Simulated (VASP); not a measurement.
# Nb3H2N2O2 in VASP: single point with LDA

Aim: the single point of Nb3H2N2O2 with LDA.

All numbers are computed with VASP 6.6.1; they aren't measurements. Logs are shortened: lines on timing, memory, paths and dates and some standing lists are left out, and cuts for length are marked.

## (1) The cell of the first run

The cell holds a slab with vacuum, 9 atoms: a = 3.055 Å, b = 3.055 Å, c = 24.260 Å, α = 90.00°, β = 90.00°, γ = 120.00°.

## (2) Single point, LDA, collinear spin, ferromagnetic start

Input file INCAR:

```
PREC = Accurate ; ENCUT = 520
EDIFF = 1E-6 ; ISMEAR = -1
SIGMA = 0.05 ; LREAL = False
LASPH = True ; NELM = 150
ALGO = Normal ; ISIF = 2
LWAVE = False ; LCHARG = True
ISPIN = 2 ; MAGMOM = 0 0 0 0 0.6 0.6 0.6 0 0
LORBIT = 11 ; LMAXMIX = 4
LELF = True ; LVHAR = True
NBANDS = 46
```

Input file KPOINTS:

```
regular mesh
0
Gamma
  12 12 1
```

Input file POSCAR:

```
Nb3H2N2O2
1.0
    3.0553556677      0.0000000000      0.0000000000
   -1.5276778338      2.6460156258      0.0000000000
    0.0000000000      0.0000000000     24.2600000000
H O Nb N
2 2 3 2
Direct
    0.6666666667      0.3333333333      0.6969504744
    0.6666666667      0.3333333333      0.3030495256
    0.6666666667      0.3333333333      0.6563046774
    0.6666666667      0.3333333333      0.3436953226
    0.3333333333      0.6666666667      0.6007867138
    0.6666666667      0.3333333333      0.5000000000
    0.0000000000      0.0000000000      0.3992132862
    0.0000000000      0.0000000000      0.5502762139
    0.3333333333      0.6666666667      0.4497237861
```

Potentials or basis: VASP PAW LDA potentials, release 64 (H, O, Nb_sv, N).

Run with:

```bash
> cat potpaw_LDA.64/H/POTCAR potpaw_LDA.64/O/POTCAR potpaw_LDA.64/Nb_sv/POTCAR potpaw_LDA.64/N/POTCAR > POTCAR
> mpirun -np 1 vasp_std > vasp.out
```

OUTCAR:

```text
PREC = Accurate
   ENCUT = 520
   EDIFF = 1E-6
   ISMEAR = -1
   LREAL = False
   LASPH = True
   NELM = 150
   ISIF = 2
   ISPIN = 2
   LORBIT = 11

 ion  position               nearest neighbor table
   1  0.667  0.333  0.697-   3 0.99
   2  0.667  0.333  0.303-   4 0.99
   3  0.667  0.333  0.656-   1 0.99   5 2.22   5 2.22   5 2.22
   4  0.667  0.333  0.344-   2 0.99   7 2.22   7 2.22   7 2.22
   5  0.333  0.667  0.601-   8 2.15   8 2.15   8 2.15   3 2.22   3 2.22   3 2.22   6 3.01   6 3.01
                             6 3.01
   6  0.667  0.333  0.500-   8 2.14   9 2.14   9 2.14   8 2.14   8 2.14   9 2.14   7 3.01   5 3.01
                             5 3.01   7 3.01   7 3.01   5 3.01
   7  0.000  0.000  0.399-   9 2.15   9 2.15   9 2.15   4 2.22   4 2.22   4 2.22   6 3.01   6 3.01
                             6 3.01
   8  0.000  0.000  0.550-   6 2.14   6 2.14   6 2.14   5 2.15   5 2.15   5 2.15
   9  0.333  0.667  0.450-   6 2.14   6 2.14   6 2.14   7 2.15   7 2.15   7 2.15

  LATTYP: Found a hexagonal cell.
 ALAT       =     3.0553556677
 C/A-ratio  =     7.9401557915

  Lattice vectors:

 A1 = (   3.0553556677,   0.0000000000,   0.0000000000)
 A2 = (  -1.5276778338,   2.6460156258,   0.0000000000)
 A3 = (   0.0000000000,   0.0000000000,  24.2600000000)

Analysis of symmetry for initial positions (statically):
=====================================================================
 Subroutine PRICEL returns:
 Original cell was already a primitive cell.

 Routine SETGRP: Setting up the symmetry group for a
 hexagonal supercell.

 Subroutine GETGRP returns: Found 12 space group operations
 (whereof  6 operations were pure point group operations)
 out of a pool of 24 trial point group operations.

The static configuration has the point symmetry C_3v.
 The point group associated with its full space group is D_3d.

Analysis of symmetry for dynamics (positions and initial velocities):
=====================================================================
 Subroutine PRICEL returns:
 Original cell was already a primitive cell.

 Routine SETGRP: Setting up the symmetry group for a
 hexagonal supercell.

 Subroutine GETGRP returns: Found 12 space group operations
 (whereof  6 operations were pure point group operations)
 out of a pool of 24 trial point group operations.

The dynamic configuration has the point symmetry C_3v.
 The point group associated with its full space group is D_3d.

Analysis of structural, dynamic, and magnetic symmetry:
=====================================================================
 Subroutine PRICEL returns:
 Original cell was already a primitive cell.

 Routine SETGRP: Setting up the symmetry group for a
 hexagonal supercell.

 Subroutine GETGRP returns: Found 12 space group operations
 (whereof  6 operations were pure point group operations)
 out of a pool of 24 trial point group operations.

The overall configuration has the point symmetry C_3v.
 The point group associated with its full space group is D_3d.

 Subroutine INISYM returns: Found 12 space group operations
 (whereof  6 operations are pure point group operations),
 and found     1 'primitive' translations

----------------------------------------------------------------------------------------

                                     Primitive cell

  volume of cell :     196.1304

  direct lattice vectors                    reciprocal lattice vectors
     3.055355668  0.000000000  0.000000000     0.327294138  0.188963359  0.000000000
    -1.527677834  2.646015626  0.000000000     0.000000000  0.377926718  0.000000000
     0.000000000  0.000000000 24.260000000     0.000000000  0.000000000  0.041220115

  length of vectors
     3.055355668  3.055355668 24.260000000     0.377926718  0.377926718  0.041220115

  position of ions in fractional coordinates (direct lattice)
     0.666666667  0.333333333  0.696950474
     0.666666667  0.333333333  0.303049526
     0.666666667  0.333333333  0.656304677
     0.666666667  0.333333333  0.343695323
     0.333333333  0.666666667  0.600786714
     0.666666667  0.333333333  0.500000000
     0.000000000  0.000000000  0.399213286
[... 67 lines left out ...]
   ions per type =               2   2   3   2
   NGX,Y,Z   is equivalent  to a cutoff of  13.06, 13.06, 12.33 a.u.
   NGXF,Y,Z  is equivalent  to a cutoff of  26.12, 26.12, 24.67 a.u.
 SYSTEM =  unknown system
   PREC   = accura    normal or accurate (medium, high low for compatibility)
   ISTART =      0    job   : 0-new  1-cont  2-samecut
   ICHARG =      2    charge: 1-file 2-atom 10-const
   ISPIN  =      2    spin polarized calculation?
   LNONCOLLINEAR =      F non collinear calculations
   LSORBIT =      F    spin-orbit coupling
   LASPH  =      T    aspherical Exc in radial PAW
   ENCUT  =  520.0 eV  38.22 Ry    6.18 a.u.   5.68  5.68 45.11*2*pi/ulx,y,z
   NELM   =    150;   NELMIN=  2; NELMDL= -5     # of ELM steps
   EDIFF  = 0.1E-05   stopping-criterion for ELM
   LREAL  =      F    real-space projection
   EDIFFG = 0.1E-04   stopping-criterion for IOM
   NSW    =      0    number of steps for IOM
   IBRION =     -1    ionic relax: 0-MD 1-quasi-New 2-CG
   NFREE  =      0    steps in history (QN), initial steepest desc. (CG)
   ISIF   =      2    stress and relaxation
   ISYM   =      2    0-nonsym 1-usesym 2-fastsym
   POTIM  = 0.5000    time-step for ionic-motion
   TEBEG  =    0.0;   TEEND  =   0.0 temperature during run
   PSTRESS=    0.0 pullay stress
   NELECT =      63.0000    total number of electrons
   NUPDOWN=      -1.0000    fix difference up-down
   EMIN   =  10.00;   EMAX   =-10.00  energy-range for DOS
   EFERMI =   0.00;   METHOD = LEGACY
   ISMEAR =    -1;   SIGMA  =   0.05  broadening in eV -4-tet -1-fermi 0-gaus
   EFERMI_NEDOS =   21; number of points for ismear=-14 and -15
   IALGO  =     38    algorithm
   IMIX   =      4    mixing-type and parameters
     AMIX     =   0.40;   BMIX     =  1.00
     AMIX_MAG =   1.60;   BMIX_MAG =  1.00
  volume/ion in A,a.u.               =      21.79       147.06
  Fermi-wavevector in a.u.,A,eV,Ry     =   1.121175  2.118713 17.102974  1.257033
  Thomas-Fermi vector in A             =   2.257827
   LORBIT       =     11    0 simple, 1 ext, 2 COOP (PROOUT), +10 PAW based schemes
   GGA     = CA    functional components
   LHFCALC =     F    Hartree Fock is set to
   AEXX    =    0.0000 exact exchange contribution
   IVDW    =     0    specifies the selected vdW correction
   LEPSILON=     F    determine dielectric tensor
   LRPA    =     F    only Hartree local field effects (RPA)
 spin polarized calculation
  energy-cutoff  :      520.00
  volume of cell :      196.13
 maximum number of plane-waves:      5311
 NGX is ok and might be reduce to    24
   NGX = 11   NGY = 11   NGZ = 91

 number of electron      63.0000006 magnetization       0.0000090

 Free energy of the ion-electron system (eV)
  ---------------------------------------------------
  ext. energy  EPLUGINS =         0.00000000
  ---------------------------------------------------
  free energy    TOTEN  =       -81.41881975 eV

  energy without entropy =      -81.38991051  energy(sigma->0) =      -81.40436513

 E-fermi :   3.2311     XC(G=0):  -6.2654

 val. band max:        3.2175369732   @ k =   0.0833   0.0000   0.0000
 cond. band min:       3.2592927027   @ k =   0.1667   0.0833   0.0000
 fundamental gap:      0.0417557295
 Fermi energy:         3.2310552816

 spin component 1

 k-point     1 :       0.0000    0.0000    0.0000
  band No.  band energies     occupation
      1     -52.9861      1.00000
      2     -52.6053      1.00000
      3     -52.5911      1.00000
      4     -29.8198      1.00000
      5     -29.0946      1.00000
      6     -28.8688      1.00000
[... 863 lines left out ...]
     42       8.8197      0.00000
     43       8.8197      0.00000
 Fermi energy:         3.2310552816

 spin component 2

 k-point     1 :       0.0000    0.0000    0.0000
  band No.  band energies     occupation
      1     -52.9861      1.00000
      2     -52.6053      1.00000
      3     -52.5911      1.00000
      4     -29.8198      1.00000
      5     -29.0946      1.00000
      6     -28.8688      1.00000
[... 863 lines left out ...]
     42       8.8197      0.00000
     43       8.8197      0.00000
 [bands above 43 left out]

------------------------ aborting loop because EDIFF is reached ----------------------------------------

  FORCE on cell =-STRESS in cart. coord.  units (eV):
  Direction    XX          YY          ZZ          XY          YZ          ZX
  --------------------------------------------------------------------------------------
  -------------------------------------------------------------------------------------
  Total       -0.0784290     -0.0784290      0.2440594     -0.0000000      0.0000000     -0.0000000
  in kB       -0.6406815     -0.6406815      1.9937063     -0.0000000      0.0000000     -0.0000000
  external PRESSURE =       0.2374478 kB  Pullay stress =       0.0000000 kB

 VOLUME and BASIS-vectors are now :
 -----------------------------------------------------------------------------
  energy-cutoff  :      520.00
  volume of cell :      196.13
      direct lattice vectors                 reciprocal lattice vectors
     3.055355668  0.000000000  0.000000000     0.327294138  0.188963359  0.000000000
    -1.527677834  2.646015626  0.000000000     0.000000000  0.377926718  0.000000000
     0.000000000  0.000000000 24.260000000     0.000000000  0.000000000  0.041220115

 POSITION                                       TOTAL-FORCE (eV/Angst)
 -----------------------------------------------------------------------------------
      1.52768      0.88201     16.90802         0.000000      0.000000      0.156892
      1.52768      0.88201      7.35198        -0.000000     -0.000000     -0.156892
      1.52768      0.88201     15.92195        -0.000000     -0.000000     -0.152987
      1.52768      0.88201      8.33805        -0.000000      0.000000      0.152987
     -0.00000      1.76401     14.57509        -0.000000      0.000000      0.006972
      1.52768      0.88201     12.13000         0.000000      0.000000      0.000000
      0.00000      0.00000      9.68491         0.000000     -0.000000     -0.006972
      0.00000      0.00000     13.34970        -0.000000      0.000000      0.003498
     -0.00000      1.76401     10.91030         0.000000     -0.000000     -0.003498
 -----------------------------------------------------------------------------------
    total drift:                               -0.000000      0.000000     -0.000000

  FREE ENERGIE OF THE ION-ELECTRON SYSTEM (eV)
  ---------------------------------------------------
  free  energy   TOTEN  =       -81.4188197519 eV

  energy  without entropy=      -81.3899105124  energy(sigma->0) =      -81.40436513

 total charge

# of ion       s       p       d       tot
------------------------------------------
    1        0.585   0.115   0.000   0.700
    2        0.585   0.115   0.000   0.700
    3        1.540   3.564   0.000   5.104
    4        1.540   3.564   0.000   5.104
    5        2.144   6.038   2.536  10.718
    6        2.162   6.084   2.504  10.750
    7        2.144   6.038   2.536  10.718
    8        1.229   2.530   0.000   3.759
    9        1.229   2.530   0.000   3.759
--------------------------------------------------
tot         13.157  30.579   7.576  51.312

 magnetization (x)

# of ion       s       p       d       tot
------------------------------------------
    1        0.000   0.000   0.000   0.000
    2        0.000   0.000   0.000   0.000
    3        0.000  -0.000   0.000  -0.000
    4        0.000  -0.000   0.000  -0.000
    5        0.000   0.000   0.000   0.000
    6       -0.000   0.000   0.000   0.000
    7        0.000   0.000   0.000   0.000
    8       -0.000  -0.000   0.000  -0.000
    9       -0.000  -0.000   0.000  -0.000
--------------------------------------------------
tot          0.000  -0.000   0.000   0.000
```

Run time: 7.3 min. Hardware: 1 thread of Intel Xeon 6975P-C (Granite Rapids), shared host; peak memory 0.44 GiB.

Results:

| Item | Value |
| --- | --- |
| Free energy | -81.4188 eV |
| Largest force | 0.157 eV/Å |
| Net moment | 0.00 μB per cell |
| Valence electrons inside the program's atomic spheres | H 0.70; O 5.10; Nb 10.72, 10.75; N 3.76 |

Forces in eV/Å, atoms in the order of the input:
```
H    0.000  0.000  0.157
H    0.000  0.000 -0.157
O    0.000  0.000 -0.153
O    0.000  0.000  0.153
Nb   0.000  0.000  0.007
Nb   0.000  0.000  0.000
Nb   0.000  0.000 -0.007
N    0.000  0.000  0.003
N    0.000  0.000 -0.003
```

Levels at points of the mesh, in eV from the Fermi level:
Spin up:
| k point | band 27 | band 28 | band 29 | band 30 | band 31 | band 32 | band 33 | band 34 | band 35 | band 36 |
| --- | --- | --- | --- | --- | --- | --- | --- | --- | --- | --- |
| (0.00, 0.00, 0.00) | -4.39 | -4.39 | -2.05 | -1.81 | -1.81 | -0.70 | -0.26 | -0.26 | -0.19 | -0.15 |
| (0.50, 0.00, 0.00) | -5.59 | -4.80 | -4.68 | -1.96 | 0.56 | 1.65 | 1.91 | 2.31 | 2.31 | 2.42 |
Spin down:
```
           k point  band 28  band 29  band 30  band 31  band 32  band 33  band 34  band 35
(0.00, 0.00, 0.00)    -4.39    -2.05    -1.81    -1.81    -0.70    -0.26    -0.26    -0.19
(0.50, 0.00, 0.00)    -4.80    -4.68    -1.96     0.56     1.65     1.91     2.31     2.31
```
